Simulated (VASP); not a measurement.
Wanted: the native input for a VASP 6.6.1 run.

| Quantity | Value |
| --- | --- |
| Task | single point |
| Functional | LDA |
| Potentials or basis | VASP PAW LDA potentials, release 64 (Ce, N) |
| Cutoff | 520 eV |
| k mesh | 6 × 6 × 6 |
| Occupations | gaussian, width 0.05 eV |
| Spin | collinear spin, ferromagnetic start |
| Starting moments | [1.0, 0.0] μB |
| Fixed moment | 2 μB |
| Hubbard terms | Ce f U = 7 eV |
| Further INCAR settings | ALGO = Fast; EDIFF = 1e-06; NBANDS = 20 |

The structure of CeN lies in POSCAR:

```
CeN
1.0
    3.4222326400      0.0000000000      0.0000000000
   -1.7111163200      2.9637404100      0.0000000000
    0.0000000000      0.0000000000      3.3399295100
Ce N
1 1
Direct
    0.0000000000      0.0000000000      0.0000000000
    0.6666666667      0.3333333333      0.5000000000
```

The cell comes from a database or a generator and needn't be the stable form of this composition.

These files were run (other wordings do the same):

INCAR

```
SYSTEM = CeN
PREC = Accurate ; ENCUT = 520
EDIFF = 1E-6 ; ISMEAR = 0
SIGMA = 0.05 ; LREAL = .FALSE.
LASPH = .TRUE. ; NELM = 120
ALGO = Fast ; ISIF = 2
LWAVE = .FALSE. ; LCHARG = .TRUE.
ISPIN = 2 ; MAGMOM = 1 0
LORBIT = 11 ; NUPDOWN = 2
LMAXMIX = 6 ; LDAU = .TRUE.
LDAUTYPE = 2 ; LDAUL = 3 -1
LDAUU = 7 0 ; LDAUJ = 0 0
LDAUPRINT = 1 ; GGA = CA
LELF = .TRUE. ; LVHAR = .TRUE.
NBANDS = 20
```

KPOINTS

```
Automatic mesh
0
G
  6 6 6
  0 0 0
```

Potentials or basis: VASP PAW LDA potentials, release 64 (Ce, N).

Command:

```console
$ cat potpaw_LDA.64/Ce/POTCAR potpaw_LDA.64/N/POTCAR > POTCAR
$ mpirun -np 1 vasp_std > vasp.out
```

It gave:

```yaml
Pressure: -0.7 GPa
Net_moment: 2.00 μB per cell
Site_moments: Ce +1.31; N +0.30 μB
Valence_electrons_inside_the_program's_atomic_spheres: Ce 9.80; N 3.55
```

Caveat: the magnetic or orbital state may not be the lowest; the total moment is fixed, so each spin has its own Fermi level.

Run time: 73 s on 1 thread of Intel(R) Xeon(R) 6975P-C (Granite Rapids), on a shared host, peak memory 0.19 GiB.
